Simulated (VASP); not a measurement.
# Ti2O (P-3m1) in VASP: a series of runs, part 2 of 2

VASP 6.6.1.

### Step 5. Single point, LDA+U

Input file INCAR:

```
SYSTEM = Ti2O
ALGO = Normal
EDIFF = 1E-7
ENCUT = 520
GGA = CA
ISIF = 2
ISMEAR = -1
LASPH = .True.
LCHARG = .True.
LDAU = .True.
LDAUJ = 0 0
LDAUL = 2 -1
LDAUPRINT = 1
LDAUTYPE = 2
LDAUU = 6 0
LELF = .True.
LMAXMIX = 4
LREAL = .False.
LVHAR = .True.
LWAVE = .False.
NELM = 60
PREC = Accurate
SIGMA = 0.05
```

Input file KPOINTS:

```
k-points
0
Gamma
  10 10 6
  0 0 0
```

Input file POSCAR:

```
Ti2O
1.0
    2.9194000000      0.0000000000      0.0000000000
   -1.4597000000      2.5282745638      0.0000000000
    0.0000000000      0.0000000000      4.7130000000
Ti O
2 1
Direct
    0.3333333333      0.6666666667      0.7212600000
    0.6666666667      0.3333333333      0.2787400000
    0.0000000000      0.0000000000      0.0000000000
```

Potentials or basis: VASP PAW LDA potentials, release 64 (Ti_sv, O).

Command:

```sh
> cat potpaw_LDA.64/Ti_sv/POTCAR potpaw_LDA.64/O/POTCAR > POTCAR
> mpirun -np 1 vasp_std > vasp.out
```

OUTCAR:

```text
SYSTEM = Ti2O
   EDIFF = 1E-7
   ENCUT = 520
   GGA = CA
   ISIF = 2
   ISMEAR = -1
   LASPH = .True.
   LREAL = .False.
   NELM = 60
   PREC = Accurate

 ion  position               nearest neighbor table
   1  0.333  0.667  0.721-   3 2.14   3 2.14   3 2.14   2 2.68   2 2.68   2 2.68
   2  0.667  0.333  0.279-   3 2.14   3 2.14   3 2.14   1 2.68   1 2.68   1 2.68
   3  0.000  0.000  0.000-   1 2.14   2 2.14   1 2.14   2 2.14   2 2.14   1 2.14

  LATTYP: Found a hexagonal cell.
 ALAT       =     2.9194000000
 C/A-ratio  =     1.6143728163

  Lattice vectors:

 A1 = (   2.9194000000,   0.0000000000,   0.0000000000)
 A2 = (  -1.4597000000,   2.5282745638,   0.0000000000)
 A3 = (   0.0000000000,   0.0000000000,   4.7130000000)

Analysis of symmetry for initial positions (statically):
=====================================================================
 Subroutine PRICEL returns:
 Original cell was already a primitive cell.

 Routine SETGRP: Setting up the symmetry group for a
 hexagonal supercell.

 Subroutine GETGRP returns: Found 12 space group operations
 (whereof 12 operations were pure point group operations)
 out of a pool of 24 trial point group operations.

[... 236 lines left out ...]

 val. band max:       11.1950351372   @ k =   0.1000   0.1000   0.1667
 cond. band min:      11.2301700367   @ k =   0.0000   0.1000   0.3333
 fundamental gap:      0.0351348996
 Fermi energy:        11.2048924579

 k-point     1 :       0.0000    0.0000    0.0000
  band No.  band energies     occupation
      1     -47.0234      2.00000
      2     -46.8401      2.00000
      3     -24.0689      2.00000
      4     -23.3128      2.00000
      5     -23.3128      2.00000
      6     -23.2015      2.00000
[... 505 lines left out ...]
      6     -23.4743      2.00000
[... 11 lines left out ...]
     18      14.1565      0.00000
     19      14.2905      0.00000

 [... further k-points ...]

------------------------ aborting loop because EDIFF is reached ----------------------------------------

  FORCE on cell =-STRESS in cart. coord.  units (eV):
  Direction    XX          YY          ZZ          XY          YZ          ZX
  --------------------------------------------------------------------------------------
  -------------------------------------------------------------------------------------
  Total        2.7769082      2.7769082      4.5989311      0.0000000      0.0000000      0.0000000
  in kB      127.8959579    127.8959579    211.8128040      0.0000000      0.0000000      0.0000000
  external PRESSURE =     155.8682399 kB  Pullay stress =       0.0000000 kB

 VOLUME and BASIS-vectors are now :
 -----------------------------------------------------------------------------
  energy-cutoff  :      520.00
  volume of cell :       34.79
      direct lattice vectors                 reciprocal lattice vectors
     2.919400000  0.000000000  0.000000000     0.342536138  0.197763331  0.000000000
    -1.459700000  2.528274564  0.000000000     0.000000000  0.395526662  0.000000000
     0.000000000  0.000000000  4.713000000     0.000000000  0.000000000  0.212179079

 POSITION                                       TOTAL-FORCE (eV/Angst)
 -----------------------------------------------------------------------------------
     -0.00000      1.68552      3.39930        -0.000000      0.000000      1.379871
      1.45970      0.84276      1.31370         0.000000     -0.000000     -1.379871
      0.00000      0.00000      0.00000        -0.000000      0.000000      0.000000
 -----------------------------------------------------------------------------------
    total drift:                               -0.000000      0.000000      0.000000

  FREE ENERGIE OF THE ION-ELECTRON SYSTEM (eV)
  ---------------------------------------------------
  free  energy   TOTEN  =       -19.4551344316 eV

  energy  without entropy=      -19.4482309962  energy(sigma->0) =      -19.45168271
```

OSZICAR:

```text
N       E                     dE             d eps       ncg     rms          rms(c)
DAV:   1     0.349174660275E+03    0.34917E+03   -0.15881E+04  2736   0.199E+03
DAV:   2     0.225027995811E+02   -0.32667E+03   -0.31921E+03  2775   0.536E+02
DAV:   3    -0.215438888586E+02   -0.44047E+02   -0.43169E+02  4532   0.168E+02
DAV:   4    -0.246847639210E+02   -0.31409E+01   -0.31249E+01  3616   0.423E+01
DAV:   5    -0.248218390297E+02   -0.13708E+00   -0.13695E+00  4091   0.773E+00    0.177E+01
DAV:   6    -0.197046998206E+02    0.51171E+01   -0.26759E+01  3561   0.566E+01    0.588E+00
DAV:   7    -0.194701284277E+02    0.23457E+00   -0.24469E+00  3876   0.130E+01    0.310E+00
DAV:   8    -0.194490118240E+02    0.21117E-01   -0.22546E-01  4267   0.434E+00    0.131E+00
DAV:   9    -0.194541711554E+02   -0.51593E-02   -0.62282E-02  4342   0.261E+00    0.417E-01
DAV:  10    -0.194549430243E+02   -0.77187E-03   -0.17279E-02  4056   0.123E+00    0.933E-02
DAV:  11    -0.194552069919E+02   -0.26397E-03   -0.24009E-03  4496   0.559E-01    0.708E-02
DAV:  12    -0.194551284002E+02    0.78592E-04   -0.47629E-04  3743   0.214E-01    0.209E-02
DAV:  13    -0.194551325071E+02   -0.41069E-05   -0.62995E-05  4480   0.847E-02    0.909E-03
DAV:  14    -0.194551340160E+02   -0.15089E-05   -0.58851E-06  3742   0.274E-02    0.459E-03
DAV:  15    -0.194551344677E+02   -0.45176E-06   -0.19645E-06  4456   0.137E-02    0.206E-03
DAV:  16    -0.194551344316E+02    0.36147E-07   -0.48860E-07  3689   0.897E-03
   1 F= -.19455134E+02 E0= -.19451683E+02  d E =-.690344E-02
```

stdout:

```text
POSCAR found type information on POSCAR TiO
 POSCAR found :  2 types and       3 ions
 scaLAPACK will be used
 LDA part: xc-table for (Slater(with rela. corr.)+CA(PZ))
 , standard interpolation
 POSCAR, INCAR and KPOINTS ok, starting setup
 FFT: planning ... GRIDC
 FFT: planning ... GRID_SOFT
 FFT: planning ... GRID
 WAVECAR not read
 entering main loop
```

Results:

```
Free energy            : -19.4551 eV
Pressure               : 15.6 GPa
Largest force          : 1.380 eV/Å
Band gap on the k mesh : none (metal or under the smearing width)
```

Forces on the atoms (eV/Å):
```
Ti   0.000  0.000  1.380
Ti   0.000  0.000 -1.380
O    0.000  0.000  0.000
```

Levels at points of the mesh, in eV from the Fermi level:
```csv
k point,band 13,band 14,band 15,band 16,band 17,band 18
"(0.00, 0.00, 0.00)",-4.64,-0.71,0.18,0.53,0.53,1.09
"(0.50, 0.00, 0.00)",-2.92,-1.69,-0.93,1.33,1.82,2.88
"(0.00, 0.00, 0.50)",-2.43,-2.32,0.21,0.21,1.29,1.96
"(0.50, 0.00, 0.50)",-1.97,-1.65,-0.80,-0.54,1.06,3.18
```

Eigenvalues of the final occupation matrices:
```csv
site,spin,trace,eigenvalues
site 1 d,1,0.90,0.15 0.15 0.19 0.19 0.22
site 1 d,2,0.90,0.15 0.15 0.19 0.19 0.22
site 2 d,1,0.90,0.15 0.15 0.19 0.19 0.22
site 2 d,2,0.90,0.15 0.15 0.19 0.19 0.22
```

Caveat: U without spin polarisation on a metal has little footing; forces of over 1 eV/Å show positions far from the minimum, so gaps and moduli don't describe the material at rest.

### Step 6. Single point, LDA+U

Edit INCAR of step 5 so:

```diff
@@ -14,3 +14,3 @@
 LDAUTYPE = 2
-LDAUU = 6 0
+LDAUU = 8 0
 LELF = .True.
```

KPOINTS is that of step 5.

POSCAR is that of step 5.

Potentials or basis: VASP PAW LDA potentials, release 64 (Ti_sv, O).

Command:

```sh
> cat potpaw_LDA.64/Ti_sv/POTCAR potpaw_LDA.64/O/POTCAR > POTCAR
> mpirun -np 1 vasp_std > vasp.out
```

The run converged. Its results:

| Item | Value |
| --- | --- |
| Free energy | -16.5611 eV |
| Pressure | 21.8 GPa |
| Largest force | 1.370 eV/Å |
| Band gap on the k mesh | none (metal or under the smearing width) |

Forces on the atoms (eV/Å):
```
Ti   0.000  0.000  1.370
Ti   0.000  0.000 -1.370
O    0.000  0.000  0.000
```

Stress tensor (GPa, compression positive):
```
18.47  0.00  0.00
 0.00 18.47  0.00
 0.00  0.00 28.34
```

Levels at points of the mesh, in eV from the Fermi level:
| k point | band 11 | band 12 | band 13 | band 14 | band 15 | band 16 | band 17 | band 18 | band 19 |
| --- | --- | --- | --- | --- | --- | --- | --- | --- | --- |
| (0.00, 0.00, 0.00) | -6.43 | -6.43 | -5.01 | -0.84 | 0.09 | 0.59 | 0.59 | 1.15 | 1.15 |
| (0.50, 0.00, 0.00) | -7.65 | -6.94 | -2.96 | -1.83 | -1.11 | 1.35 | 1.90 | 2.86 | 3.30 |
| (0.00, 0.00, 0.50) | -6.49 | -6.49 | -2.76 | -2.47 | 0.26 | 0.26 | 1.20 | 1.87 | 1.97 |
| (0.50, 0.00, 0.50) | -7.70 | -6.89 | -2.13 | -1.76 | -0.87 | -0.59 | 1.20 | 3.12 | 3.31 |

Eigenvalues of the final occupation matrices:
| site | spin | trace | eigenvalues |
| --- | --- | --- | --- |
| site 1 d | 1 | 0.87 | 0.14 0.14 0.18 0.18 0.23 |
| site 1 d | 2 | 0.87 | 0.14 0.14 0.18 0.18 0.23 |
| site 2 d | 1 | 0.87 | 0.14 0.14 0.18 0.18 0.23 |
| site 2 d | 2 | 0.87 | 0.14 0.14 0.18 0.18 0.23 |

Caveat: U without spin polarisation on a metal has little footing; forces of over 1 eV/Å show positions far from the minimum, so gaps and moduli don't describe the material at rest.

### Step 7. Summary

```tsv
U	gap on the mesh (eV)	pressure (GPa)	largest force (eV/Å)
Ti d U = 3 eV	none	6.9	1.39
Ti d U = 4 eV	none	9.7	1.39
Ti d U = 5 eV	none	12.6	1.38
Ti d U = 6 eV	none	15.6	1.38
Ti d U = 8 eV	none	21.8	1.37
```

Alike in all rows: task single point; level LDA+U; potentials or basis VASP PAW LDA potentials, release 64 (Ti_sv, O); no spin polarisation; cell as given; k mesh 10 × 10 × 6; cutoff (eV) 520; smearing fermi-dirac 0.05 eV.

Every run on the cell as given and a fine mesh finds a metal.

Caveats: U without spin polarisation on a metal has little footing; forces of over 1 eV/Å show positions far from the minimum, so gaps and moduli don't describe the material at rest.

Absolute energies hang on the potentials; compare differences alone.
